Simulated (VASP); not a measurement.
All values below come from PBEsol GGA, VASP's PBE PAW potentials (set 64) (plane waves; VASP 6.6.1).

A VASP calculation is set up with these files.

**INCAR**
```
SYSTEM = MgSe
PREC = Accurate
ENCUT = 400
EDIFF = 1E-6
NELM = 100
ALGO = Normal
LREAL = .FALSE.
LASPH = .TRUE.
ISMEAR = 0
SIGMA = 0.05
GGA = PS
LMAXMIX = 4
LWAVE = .FALSE.
LCHARG = .FALSE.
IBRION = 2
ISIF = 3
NSW = 60
EDIFFG = -0.01
```

**KPOINTS**
```
K-points
0
gamma
7 7 7
```

### POSCAR
```
MgSe
1.0
  0.0000000000   2.9679665626   2.9679665626
  2.9679665626   0.0000000000   2.9679665626
  2.9679665626   2.9679665626   0.0000000000
Mg Se
1 1
Cartesian
  0.0000000000   0.0000000000   0.0000000000
  1.4839832813   1.4839832813   1.4839832813
```

POTCAR, in this order: Mg Se (PBE.64 set). Program: vasp_std.

What VASP printed:

File OUTCAR:
```
 ion  position               nearest neighbor table
   1  0.000  0.000  0.000-   2 2.57   2 2.57   2 2.57   2 2.57
   2  0.250  0.250  0.250-   1 2.57   1 2.57   1 2.57   1 2.57
  LATTYP: Found a face centered cubic cell.
 ALAT       =     5.9359331252
 Subroutine PRICEL returns:
 Original cell was already a primitive cell.
 Subroutine GETGRP returns: Found 24 space group operations
The static configuration has the point symmetry T_d .
The dynamic configuration has the point symmetry T_d .
 Subroutine INISYM returns: Found 24 space group operations
 Subroutine IBZKPT returns following result:
 Found     20 irreducible k-points:

 Following reciprocal coordinates:
            Coordinates               Weight
  0.000000  0.000000  0.000000      1.000000
  0.142857  0.000000  0.000000      8.000000
  0.285714  0.000000  0.000000      8.000000
  0.428571  0.000000  0.000000      8.000000
  0.142857  0.142857  0.000000      6.000000
  0.285714  0.142857  0.000000     24.000000
  0.428571  0.142857  0.000000     24.000000
 -0.428571  0.142857  0.000000     24.000000
 -0.285714  0.142857  0.000000     24.000000
 -0.142857  0.142857  0.000000     12.000000
  0.285714  0.285714  0.000000      6.000000
  0.428571  0.285714  0.000000     24.000000
 -0.428571  0.285714  0.000000     24.000000
 -0.285714  0.285714  0.000000     12.000000
  0.428571  0.428571  0.000000      6.000000
 -0.428571  0.428571  0.000000     12.000000
  0.428571  0.285714  0.142857     24.000000
 -0.428571  0.285714  0.142857     48.000000
 -0.428571  0.428571  0.142857     24.000000
 -0.285714  0.428571  0.142857     24.000000
   k-points           NKPTS =     20   k-points in BZ     NKDIM =     20   number of bands    NBANDS=      8
   number of dos      NEDOS =    301   number of ions     NIONS =      2
   total plane-waves  NPLWV =  21952
   dimension x,y,z NGX =    28 NGY =   28 NGZ =   28
...
```

OSZICAR:
```
       N       E                     dE             d eps       ncg     rms          rms(c)
DAV:   1     0.223251115232E+02    0.22325E+02   -0.29525E+03   320   0.621E+02
DAV:   2    -0.716702139043E+01   -0.29492E+02   -0.28917E+02   400   0.955E+01
DAV:   3    -0.836120911177E+01   -0.11942E+01   -0.11942E+01   376   0.263E+01
DAV:   4    -0.836687271776E+01   -0.56636E-02   -0.56636E-02   512   0.208E+00
DAV:   5    -0.836687565467E+01   -0.29369E-05   -0.29369E-05   408   0.461E-02    0.293E+00
DAV:   6    -0.804633961063E+01    0.32054E+00   -0.75663E-01   336   0.387E+00    0.178E+00
DAV:   7    -0.800380554464E+01    0.42534E-01   -0.25207E-01   384   0.235E+00    0.946E-01
DAV:   8    -0.800498956907E+01   -0.11840E-02   -0.84036E-03   376   0.668E-01    0.271E-01
DAV:   9    -0.800488847724E+01    0.10109E-03   -0.22975E-04   432   0.975E-02    0.163E-01
DAV:  10    -0.800495993151E+01   -0.71454E-04   -0.36186E-04   360   0.102E-01    0.261E-02
DAV:  11    -0.800495586638E+01    0.40651E-05   -0.36439E-05   360   0.286E-02    0.183E-02
DAV:  12    -0.800495657393E+01   -0.70756E-06   -0.19388E-06   376   0.868E-03
   1 F= -.80049566E+01 E0= -.80049566E+01  d E =-.800496E+01
```

File OUTCAR:
```
------------------------ aborting loop because EDIFF is reached ----------------------------------------
  FORCE on cell =-STRESS in cart. coord.  units (eV):
  Direction    XX          YY          ZZ          XY          YZ          ZX
  --------------------------------------------------------------------------------------
  Total        0.0026870      0.0026870      0.0026870      0.0000000      0.0000000      0.0000000
  in kB        0.0823317      0.0823317      0.0823317      0.0000000      0.0000000      0.0000000
  external PRESSURE =       0.0823317 kB  Pullay stress =       0.0000000 kB
  volume of cell :       52.29
      direct lattice vectors                 reciprocal lattice vectors
     0.000000000  2.967966563  2.967966563    -0.168465510  0.168465510  0.168465510
     2.967966563  0.000000000  2.967966563     0.168465510 -0.168465510  0.168465510
     2.967966563  2.967966563  0.000000000     0.168465510  0.168465510 -0.168465510
 POSITION                                       TOTAL-FORCE (eV/Angst)
 -----------------------------------------------------------------------------------
      0.00000      0.00000      0.00000        -0.000000     -0.000000     -0.000000
      1.48398      1.48398      1.48398         0.000000      0.000000      0.000000
 -----------------------------------------------------------------------------------
    total drift:                               -0.000000     -0.000000     -0.000000
  FREE ENERGIE OF THE ION-ELECTRON SYSTEM (eV)
  ---------------------------------------------------
  free  energy   TOTEN  =        -8.0049565739 eV

  energy  without entropy=       -8.0049565739  energy(sigma->0) =       -8.00495657

 reached required accuracy - stopping structural energy minimisation
```
(Selected blocks of OUTCAR.)

The structure was generated: MgSe was put into the zinc blende type (F-43m), which need not be its known phase. It was relaxed first. The start is the result of an earlier pass.
